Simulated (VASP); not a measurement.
# K2LuCl6 (a cell with a defect) in VASP: further runs, part 2 of 2

VASP 6.6.1.

## Step 4: Single point, PBE

Contents of INCAR:

```
SYSTEM = K2LuCl6
ALGO     = Fast           ! electronic algorithm
EDIFF    = 1E-6           ! SCF threshold, eV
ENCUT    = 520            ! plane-wave cutoff, eV
GGA      = PE             ! functional
ISIF     = 2              ! what is computed and relaxed
ISMEAR   = -1             ! smearing method
LASPH    = .TRUE.         ! aspherical terms in the spheres
LCHARG   = .FALSE.        ! write CHGCAR
LREAL    = .FALSE.        ! projectors in reciprocal space
LWAVE    = .FALSE.        ! write WAVECAR
NBANDS   = 52             ! bands
NELM     = 100            ! most SCF steps
PREC     = Accurate       ! precision mode
SIGMA    = 0.1            ! smearing width, eV
```

Contents of KPOINTS:

```
k-points
0
G
  3 3 3
  0 0 0
```

Contents of POSCAR:

```
K2LuCl6
1.0
   -0.0054870000      6.9419900000      0.0018430000
    6.9641380000     -0.0054870000     -0.0006110000
    3.4797570000      3.4669480000     -4.9354570000
Lu K Cl
1 2 6
Direct
   -0.0298243759      0.9971627816      0.0150818389
    0.2382050852      0.6728152521      0.5379303116
    0.7792617772      0.3066623213      0.4777026340
    0.3305093009      0.2487685152      0.4669766409
    0.7544468312      0.7549019929      0.5376067911
    0.2746704873      0.2762158093      0.9657493622
    0.2608410263      0.7351706398      0.9551378000
    0.7392694139      0.7217245232      0.0073362000
    0.7804857755      0.2951007107     -0.0390597813
```

Potentials or basis: VASP PAW PBE potentials, release 64 (Lu, K_sv, Cl).

Run with:

```bash
$ cat potpaw_PBE.64/Lu/POTCAR potpaw_PBE.64/K_sv/POTCAR potpaw_PBE.64/Cl/POTCAR > POTCAR
$ mpirun -np 1 vasp_std > vasp.out
```

OUTCAR:

```text
SYSTEM = K2LuCl6
   EDIFF = 1E-6
   ENCUT = 520
   GGA = PE
   ISIF = 2
   ISMEAR = -1
   LASPH = .TRUE.
   LREAL = .FALSE.
   NELM = 100
   PREC = Accurate

 ion  position               nearest neighbor table
   1  0.970  0.997  0.015-   9 2.43   8 2.54   5 2.60   6 2.64   7 2.74   4 2.78
   2  0.238  0.673  0.538-   9 2.94   6 3.02   7 3.22
   3  0.779  0.307  0.478-   4 3.18   7 3.22
   4  0.331  0.249  0.467-   1 2.78   3 3.18
   5  0.754  0.755  0.538-   1 2.60
   6  0.275  0.276  0.966-   1 2.64   2 3.02
   7  0.261  0.735  0.955-   1 2.74   3 3.22   2 3.22
   8  0.739  0.722  0.007-   1 2.54
   9  0.780  0.295  0.961-   1 2.43   2 2.94

  LATTYP: Found a triclinic cell.
 ALAT       =     6.9713538091
 B/A-ratio  =     0.9989652482
 C/A-ratio  =     0.9957882792
 COS(alpha) =     0.0015783232
 COS(beta)  =     0.4990574904
 COS(gamma) =     0.5003926264

  Lattice vectors:

 A1 = (   3.4852440000,  -3.4750420000,  -4.9373000000)
 A2 = (   6.9641380000,  -0.0054870000,  -0.0006110000)
 A3 = (   0.0054870000,  -6.9419900000,  -0.0018430000)

Analysis of symmetry for initial positions (statically):
=====================================================================
 Subroutine PRICEL returns:
 Original cell was already a primitive cell.

 Routine SETGRP: Setting up the symmetry group for a
 triclinic supercell.

 Subroutine GETGRP returns: Found  1 space group operations
 (whereof  1 operations were pure point group operations)
 out of a pool of  2 trial point group operations.

The static configuration has the point symmetry C_1 .

Analysis of symmetry for dynamics (positions and initial velocities):
=====================================================================
 Subroutine PRICEL returns:
 Original cell was already a primitive cell.

 Routine SETGRP: Setting up the symmetry group for a
 triclinic supercell.

 Subroutine GETGRP returns: Found  1 space group operations
 (whereof  1 operations were pure point group operations)
 out of a pool of  2 trial point group operations.

The dynamic configuration has the point symmetry C_1 .

 Subroutine INISYM returns: Found  1 space group operations
 (whereof  1 operations are pure point group operations),
 and found     1 'primitive' translations

----------------------------------------------------------------------------------------

                                     Primitive cell

  volume of cell :     238.6342

  direct lattice vectors                    reciprocal lattice vectors
    -0.005487000  6.941990000  0.001843000     0.000122360  0.144024128  0.101257076
     6.964138000 -0.005487000 -0.000611000     0.143601746  0.000086608  0.101307629
     3.479757000  3.466948000 -4.935457000    -0.000017732  0.000053771 -0.202590212

  length of vectors
     6.941992413  6.964140188  6.963273154     0.176056695  0.175740446  0.202590220

  position of ions in fractional coordinates (direct lattice)
     0.970175624  0.997162782  0.015081839
     0.238205085  0.672815252  0.537930312
     0.779261777  0.306662321  0.477702634
[... 56 lines left out ...]
  0.333333  0.333333  0.333333      2.000000
 -0.333333  0.333333  0.333333      2.000000
 -0.000000 -0.333333  0.333333      2.000000
  0.333333 -0.333333  0.333333      2.000000
 -0.333333 -0.333333  0.333333      2.000000
   k-points           NKPTS =     14   k-points in BZ     NKDIM =     14   number of bands    NBANDS=     52
   number of dos      NEDOS =    301   number of ions     NIONS =      9
   total plane-waves  NPLWV = 157464
   dimension x,y,z NGX =    54 NGY =   54 NGZ =   54
   dimension x,y,z NGXF=   108 NGYF=  108 NGZF=  108
   ions per type =               1   2   6
   NGX,Y,Z   is equivalent  to a cutoff of  12.93, 12.89, 12.89 a.u.
   NGXF,Y,Z  is equivalent  to a cutoff of  25.86, 25.78, 25.78 a.u.
 SYSTEM =  K2LuCl6
   PREC   = accura    normal or accurate (medium, high low for compatibility)
   ISTART =      0    job   : 0-new  1-cont  2-samecut
   ICHARG =      2    charge: 1-file 2-atom 10-const
   ISPIN  =      1    spin polarized calculation?
   LNONCOLLINEAR =      F non collinear calculations
   LSORBIT =      F    spin-orbit coupling
   LASPH  =      T    aspherical Exc in radial PAW
   ENCUT  =  520.0 eV  38.22 Ry    6.18 a.u.  12.91 12.95 12.95*2*pi/ulx,y,z
   NELM   =    100;   NELMIN=  2; NELMDL= -5     # of ELM steps
   EDIFF  = 0.1E-05   stopping-criterion for ELM
   LREAL  =      F    real-space projection
   EDIFFG = 0.1E-04   stopping-criterion for IOM
   NSW    =      0    number of steps for IOM
   IBRION =     -1    ionic relax: 0-MD 1-quasi-New 2-CG
   NFREE  =      0    steps in history (QN), initial steepest desc. (CG)
   ISIF   =      2    stress and relaxation
   ISYM   =      2    0-nonsym 1-usesym 2-fastsym
   POTIM  = 0.5000    time-step for ionic-motion
   TEBEG  =    0.0;   TEEND  =   0.0 temperature during run
   PSTRESS=    0.0 pullay stress
   NELECT =      85.0000    total number of electrons
   NUPDOWN=      -1.0000    fix difference up-down
   EMIN   =  10.00;   EMAX   =-10.00  energy-range for DOS
   EFERMI =   0.00;   METHOD = LEGACY
   ISMEAR =    -1;   SIGMA  =   0.10  broadening in eV -4-tet -1-fermi 0-gaus
   EFERMI_NEDOS =   21; number of points for ismear=-14 and -15
   IALGO  =     68    algorithm
   IMIX   =      4    mixing-type and parameters
     AMIX     =   0.40;   BMIX     =  1.00
     AMIX_MAG =   1.60;   BMIX_MAG =  1.00
  volume/ion in A,a.u.               =      26.51       178.93
  Fermi-wavevector in a.u.,A,eV,Ry     =   1.160478  2.192986 18.323093  1.346709
  Thomas-Fermi vector in A             =   2.297060
   LORBIT       =      0    0 simple, 1 ext, 2 COOP (PROOUT), +10 PAW based schemes
   GGA     = PE    functional components
   LHFCALC =     F    Hartree Fock is set to
   AEXX    =    0.0000 exact exchange contribution
   IVDW    =     0    specifies the selected vdW correction
   LEPSILON=     F    determine dielectric tensor
   LRPA    =     F    only Hartree local field effects (RPA)
 non-spin polarized calculation
 RMM-DIIS sequential band-by-band and
  energy-cutoff  :      520.00
  volume of cell :      238.63
 maximum number of plane-waves:      6438
 NGX is ok and might be reduce to    54
   NGX = 25   NGY = 25   NGZ = 25

 number of electron      84.9999999 magnetization

 Free energy of the ion-electron system (eV)
  ---------------------------------------------------
  ext. energy  EPLUGINS =         0.00000000
  ---------------------------------------------------
  free energy    TOTEN  =       -32.70926581 eV

  energy without entropy =      -32.47162168  energy(sigma->0) =      -32.59044374

 E-fermi :  -0.1681     XC(G=0):  -8.5034

 val. band max:       -0.1829569583   @ k =  -0.3333   0.3333  -0.0000
 cond. band min:      -0.1275996398   @ k =   0.0000   0.0000   0.0000
 fundamental gap:      0.0553573185
 Fermi energy:        -0.1681107358

 k-point     1 :       0.0000    0.0000    0.0000
  band No.  band energies     occupation
      1     -54.4686      2.00000
      2     -28.1949      2.00000
      3     -28.0522      2.00000
      4     -25.2276      2.00000
      5     -25.1872      2.00000
      6     -25.1752      2.00000
[... 759 lines left out ...]
     51       7.9587      0.00000
     52       8.2471      0.00000

------------------------ aborting loop because EDIFF is reached ----------------------------------------

  FORCE on cell =-STRESS in cart. coord.  units (eV):
  Direction    XX          YY          ZZ          XY          YZ          ZX
  --------------------------------------------------------------------------------------
  -------------------------------------------------------------------------------------
  Total        3.7755319      4.1796172      1.9412489     -0.4466363     -0.3090244      1.6067567
  in kB       25.3487241     28.0617316     13.0334437     -2.9986928     -2.0747740     10.7876809
  external PRESSURE =      22.1479665 kB  Pullay stress =       0.0000000 kB

 VOLUME and BASIS-vectors are now :
 -----------------------------------------------------------------------------
  energy-cutoff  :      520.00
  volume of cell :      238.63
      direct lattice vectors                 reciprocal lattice vectors
    -0.005487000  6.941990000  0.001843000     0.000122360  0.144024128  0.101257076
     6.964138000 -0.005487000 -0.000611000     0.143601746  0.000086608  0.101307629
     3.479757000  3.466948000 -4.935457000    -0.000017732  0.000053771 -0.202590212

 POSITION                                       TOTAL-FORCE (eV/Angst)
 -----------------------------------------------------------------------------------
      6.99154      6.78177     -0.07326        -0.606170      1.391863      0.181721
      6.55614      3.51490     -2.65490         0.441582      0.045828      0.475359
      3.79365      7.06412     -2.35643        -0.257796     -0.013054     -0.104627
      3.35561      3.91201     -2.30429        -0.039789     -0.670583     -0.885045
      7.12384      7.09707     -2.65241        -0.169210     -0.183397      1.290524
      5.28267      5.25345     -4.76608        -0.559868     -0.003005     -0.364686
      8.44205      5.11814     -4.71401         0.710391     -0.288271     -0.448436
      5.04766      5.15348     -0.03529         0.870982      0.155158     -0.066873
      5.39468      8.74804     -4.74142        -0.390122     -0.434539     -0.077938
 -----------------------------------------------------------------------------------
    total drift:                                0.000348     -0.000415     -0.000073

  FREE ENERGIE OF THE ION-ELECTRON SYSTEM (eV)
  ---------------------------------------------------
  free  energy   TOTEN  =       -32.7092658141 eV

  energy  without entropy=      -32.4716216755  energy(sigma->0) =      -32.59044374
```

It took 20 min on 1 thread of Intel Xeon 6975P-C (Granite Rapids), shared host; peak memory 0.48 GiB.

What came out:

| Item | Value |
| --- | --- |
| Free energy | -32.7093 eV |
| Pressure | 2.2 GPa |
| Largest force | 1.529 eV/Å |
| Band gap on the k mesh | none (metal or under the smearing width) |

Forces in eV/Å, atoms in the order of the input:
```
Lu  -0.606  1.392  0.182
K    0.442  0.046  0.475
K   -0.258 -0.013 -0.105
Cl  -0.040 -0.671 -0.885
Cl  -0.169 -0.183  1.291
Cl  -0.560 -0.003 -0.365
Cl   0.710 -0.288 -0.448
Cl   0.871  0.155 -0.067
Cl  -0.390 -0.435 -0.078
```

Caveat: the k mesh is coarse (spacing up to 0.42 Å⁻¹), so the values aren't converged; an odd number of electrons without spin polarisation forces a metal; a magnetic or distorted state may lie lower.
